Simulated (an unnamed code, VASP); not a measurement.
# SnF2 (1T-SnF2, 2 layers, AA' stacking) in two plane-wave programs, part 2 of 2

Aim: how closely do two programs agree when they are given the same cell, functional and k mesh? The structure shown is the start of the unnamed-code relaxation below; VASP solves that cell, so the two are compared at the walk's first step.

VASP 6.6.1 and the unnamed code.

So far: The starting structure; the unnamed code: relaxation, PBE with D3(BJ).

## 3. VASP: single point, PBE with D3(BJ), start cell

Level of this step: PBE with D3(BJ); plane waves and PAW (F, Sn_d) (VASP).

The same cell, functional, mesh and smearing now go to VASP, with its own data sets.

Lines of VASP's logs that name or quote its potential files are left out.

INCAR reads:

```
SYSTEM = SnF2
PREC = Accurate
ENCUT = 520
EDIFF = 1E-06
NELM = 120
ISMEAR = -1
SIGMA = 0.05
LREAL = .FALSE.
ALGO = Normal
GGA = PE
IVDW = 12
NBANDS = 34
LORBIT = 11
LWAVE = .FALSE.
LCHARG = .FALSE.
ISIF = 2
LDIPOL = .TRUE.
IDIPOL = 3
DIPOL = 0.5 0.5 0.5
LVHAR = .TRUE.
LASPH = .TRUE.
GGA_COMPAT = .FALSE.
EFERMI = MIDGAP
NELMDL = -8
KPAR = 2
```

POSCAR reads:

```
SnF2
1.0
    2.6586530000      0.0000000000      0.0000000000
   -1.3293260000      2.3024610000      0.0000000000
    0.0000000000      0.0000000000     24.8499270000
F Sn
4 2
Direct
    0.6666666667      0.3333333333      0.3420533187
    0.3333333333      0.6666666667      0.4336014347
    0.6666666667      0.3333333333      0.5663986055
    0.0000000000      0.0000000000      0.6579466813
    0.0000000000      0.0000000000      0.3878273767
    0.3333333333      0.6666666667      0.6121726635
```

KPOINTS reads:

```
Automatic mesh
0
Gamma
12 12 1
0 0 0
```

PAW data sets: F and Sn_d (PBE family, release 64).

Run with:

```console
$ mpirun -np 2 vasp_std
```

Numbers of over 12 decimals in the logs are rounded to 6 here.

The log of the run:

```text
[banner, memory and clock lines left out]
running    2 mpi-ranks, on    1 nodes
 distrk:  each k-point on    1 cores,    2 groups
 distr:  one band on    1 cores,    1 groups

 POSCAR found type information on POSCAR F Sn
 POSCAR found :  2 types and       6 ions
 LDA part: xc-table for (Slater+PW92), standard interpolation
 POSCAR, INCAR and KPOINTS ok, starting setup
 FFT: planning ... GRIDC
 FFT: planning ... GRID_SOFT
 FFT: planning ... GRID
 WAVECAR not read
 entering main loop
       N       E                     dE             d eps       ncg     rms          rms(c)
DAV:   1     0.821618894137E+03    0.82162E+03   -0.30141E+04  1438   0.208E+03
DAV:   2     0.111289894772E+03   -0.71033E+03   -0.69330E+03  1638   0.614E+02
DAV:   3    -0.158746739415E+01   -0.11288E+03   -0.11176E+03  1512   0.231E+02
DAV:   4    -0.688495436931E+01   -0.52975E+01   -0.52457E+01  1554   0.568E+01
DAV:   5    -0.702645907397E+01   -0.14150E+00   -0.14135E+00  1584   0.927E+00
DAV:   6    -0.703260494696E+01   -0.61459E-02   -0.61441E-02  1772   0.180E+00
DAV:   7    -0.703280791772E+01   -0.20297E-03   -0.20297E-03  1824   0.274E-01
DAV:   8    -0.703281160162E+01   -0.36839E-05   -0.36837E-05  1706   0.356E-02    0.161E+01
DAV:   9    -0.351494768705E+01    0.35179E+01   -0.10847E+01  1952   0.384E+01    0.827E+00
DAV:  10    -0.343566232067E+01    0.79285E-01   -0.12482E+00  1576   0.741E+00    0.306E+00
DAV:  11    -0.341097607630E+01    0.24686E-01   -0.13160E-01  2002   0.485E+00    0.973E-01
DAV:  12    -0.344636209331E+01   -0.35386E-01   -0.61824E-01  1894   0.229E+00    0.885E-01
DAV:  13    -0.340579759790E+01    0.40564E-01   -0.32722E-02  1926   0.156E+00    0.253E-01
DAV:  14    -0.340820082451E+01   -0.24032E-02   -0.11302E-01  2026   0.954E-01    0.329E-01
DAV:  15    -0.340419338610E+01    0.40074E-02   -0.14950E-02  1706   0.446E-01    0.472E-02
DAV:  16    -0.340462288643E+01   -0.42950E-03   -0.28250E-03  1978   0.489E-01    0.981E-02
DAV:  17    -0.340428095403E+01    0.34193E-03   -0.20897E-03  2006   0.180E-01    0.171E-02
DAV:  18    -0.340429589817E+01   -0.14944E-04   -0.96742E-05  1906   0.626E-02    0.133E-02
DAV:  19    -0.340433349796E+01   -0.37600E-04   -0.23657E-04  1880   0.160E-01    0.315E-02
DAV:  20    -0.340430923545E+01    0.24263E-04   -0.30586E-04  1712   0.810E-02    0.629E-03
DAV:  21    -0.340431486552E+01   -0.56301E-05   -0.14776E-05  1540   0.368E-02    0.791E-03
DAV:  22    -0.340431738435E+01   -0.25188E-05   -0.28081E-05   936   0.384E-02    0.546E-03
DAV:  23    -0.340432785670E+01   -0.10472E-04   -0.65009E-06  1226   0.161E-02    0.706E-03
DAV:  24    -0.340432762537E+01    0.23133E-06   -0.18383E-06   952   0.115E-02
   1 F= -.44575517E+01 E0= -.44498058E+01  d E =-.154918E-01
```

From OUTCAR (step 3):

```text
ion  position               nearest neighbor table
   1  0.667  0.333  0.342-   5 1.91   5 1.91   5 1.91
   2  0.333  0.667  0.434-   5 1.91   5 1.91   5 1.91
   3  0.667  0.333  0.566-   6 1.91   6 1.91   6 1.91
   4  0.000  0.000  0.658-   6 1.91   6 1.91   6 1.91
   5  0.000  0.000  0.388-   1 1.91   2 1.91   2 1.91   1 1.91   1 1.91   2 1.91
   6  0.333  0.667  0.612-   4 1.91   4 1.91   4 1.91   3 1.91   3 1.91   3 1.91

  LATTYP: Found a hexagonal cell.
 ALAT       =     2.6586530000
 C/A-ratio  =     9.3468109603

 Subroutine GETGRP returns: Found  6 space group operations
 (whereof  6 operations were pure point group operations)

The static configuration has the point symmetry C_3v.

 Found     19 irreducible k-points:

   k-points           NKPTS =     19   k-points in BZ     NKDIM =     19   number of bands    NBANDS=     34

   dimension x,y,z NGX =    20 NGY =   20 NGZ =  192
   dimension x,y,z NGXF=    40 NGYF=   40 NGZF=  384

   ENCUT  =  520.0 eV  38.22 Ry    6.18 a.u.   4.94  4.94 46.20*2*pi/ulx,y,z

   NELECT =      56.0000    total number of electrons

 k-points in reciprocal lattice and weights: Automatic mesh
   0.00000000  0.00000000  0.00000000       0.007
   0.08333333  0.00000000  0.00000000       0.042
   0.16666667 -0.00000000  0.00000000       0.042
   0.25000000  0.00000000  0.00000000       0.042
   0.33333333  0.00000000  0.00000000       0.042
   0.41666667  0.00000000  0.00000000       0.042
   0.50000000  0.00000000  0.00000000       0.021
   0.08333333  0.08333333  0.00000000       0.042
   0.16666667  0.08333333  0.00000000       0.083
[...]
0.33333333  0.25000000  0.00000000       0.083
   0.33333333  0.33333333  0.00000000       0.014

 dipolmoment           0.000000      0.000000     -0.000003 electrons x Angstroem

 average (electrostatic) potential at core
       1 -81.3089       2 -81.3467       3 -81.3455       4 -81.3103       5-106.1984
       6-106.1986

 E-fermi :   4.7616

 k-point     1 :       0.0000    0.0000    0.0000
  band No.  band energies     occupation
    ...
     26      -5.3286      2.00000
     27      -0.4835      2.00000
     28      -0.1715      2.00000
     29       3.7564      2.00000
     30       4.0415      2.00000
     31       5.4451      0.00000
     32       5.5131      0.00000
     33       6.4287      0.00000
     34       7.1234      0.00000

 k-point     2 :       0.0833    0.0000    0.0000
  band No.  band energies     occupation
    ...
     26      -5.3772      2.00000
     27      -0.1202      2.00000
     28       0.1623      2.00000
     29       4.1686      1.99999
     30       4.4665      1.99455
     31       5.6420      0.00000
     32       5.7193      0.00000
     33       6.6165      0.00000
     34       7.3078      0.00000

 k-point     3 :       0.1667   -0.0000    0.0000
  band No.  band energies     occupation
    ...
     24      -6.3475      2.00000
     25      -5.4821      2.00000
     26      -5.4786      2.00000
     27       0.7359      2.00000
     28       0.9504      2.00000
     29       5.1754      0.00051
     30       5.4949      0.00000
     31       6.2309      0.00000
     32       6.3743      0.00000
     33       7.1691      0.00000
    ...

 Edisp (eV)   -1.05322

  Total      73.52177    73.52177    72.57884     0.00002     0.00000     0.00000
  in kB     774.36816   774.36813   764.43675     0.00017     0.00000     0.00000
  external pressure =      771.06 kB  Pullay stress =        0.00 kB

  energy-cutoff  :      520.00
  volume of cell :      152.12
      direct lattice vectors                 reciprocal lattice vectors
     2.658653000  0.000000000  0.000000000     0.376130319  0.217158863  0.000000000
    -1.329326000  2.302461000  0.000000000     0.000000000  0.434317889  0.000000000
     0.000000000  0.000000000 24.849927000     0.000000000  0.000000000  0.040241567

 POSITION                                       TOTAL-FORCE (eV/Angst)
 -----------------------------------------------------------------------------------
      1.32933      0.76749      8.50000        -0.000000     -0.000000    -16.057628
      0.00000      1.53497     10.77496        -0.000000      0.000000     16.117958
      1.32933      0.76749     14.07496        -0.000000     -0.000000    -16.119620
      0.00000      0.00000     16.34993         0.000000      0.000000     16.061014
      0.00000      0.00000      9.63748        -0.000000      0.000000      0.005303
      0.00000      1.53497     15.21245        -0.000000      0.000000     -0.007027
 -----------------------------------------------------------------------------------
    total drift:                                0.000001     -0.000001     -0.000142

  FREE ENERGIE OF THE ION-ELECTRON SYSTEM (eV)
  ---------------------------------------------------
  free  energy   TOTEN  =        -4.4575517175 eV

  energy  without entropy=       -4.4420599125  energy(sigma->0) =       -4.44980581

 vacuum level on the upper side and lower side of the slab         6.239         6.239

 total charge
# of ion       s       p       d       tot
------------------------------------------
    1        1.810   4.490   0.000   6.300
    2        1.810   4.490   0.000   6.300
    3        1.810   4.490   0.000   6.300
    4        1.810   4.490   0.000   6.300
    5        1.212   1.545  10.611  13.368
    6        1.212   1.545  10.611  13.368
--------------------------------------------------
tot          9.664  21.049  21.223  51.936

[... 3 further parts left out ...]
```

## 4. Side by side

Known differences besides the potentials themselves: the cutoff is 420 eV in the unnamed code and 520 eV in VASP. Total energies have different zeros and are not compared.

Forces (eV/Å; atoms numbered as in POSCAR):

```tsv
atom	unnamed code x, y, z	VASP x, y, z
F1	0.000, 0.000, -15.729	0.000, 0.000, -16.058
F2	0.000, 0.000, 15.790	0.000, 0.000, 16.118
F3	0.000, 0.000, -15.788	0.000, 0.000, -16.120
F4	0.000, 0.000, 15.729	0.000, 0.000, 16.061
Sn5	0.000, 0.000, 0.005	0.000, 0.000, 0.005
Sn6	0.000, 0.000, -0.007	0.000, 0.000, -0.007
```

The forces differ by 156 meV/Å r.m.s., which is 2.1 % of the r.m.s. force of 7.584 eV/Å (both taken over all components). Where the cell holds vacuum, a pressure given here is an average over it and none of the material.

## 5. What came out

- r.m.s. force difference (single point, PBE with D3(BJ), start cell): 2.1 % of the r.m.s. force

The r.m.s. force difference is 2.1 % of the r.m.s. force (single point, PBE with D3(BJ), start cell), within the 3 % picked in this series as the mark of a large difference. Such differences can come from data sets, numerical settings and the points named under the comparisons, not from the functional's error against experiment.

[Lines on the potential files, build, host, timing and source positions are cut from VASP's logs without a mark.]

[Logs are printed without paths, hosts, clocks, repeated set-up lines and the standing remarks that a program may print on its own settings, such as how far it seeks lower states.]

[Hosts, paths, dates, database ids (printed as entryN), source tags and the programs' standing remarks are cut or masked in the printed files.]

[VASP runs that did not converge can be left out without a line of their own.]
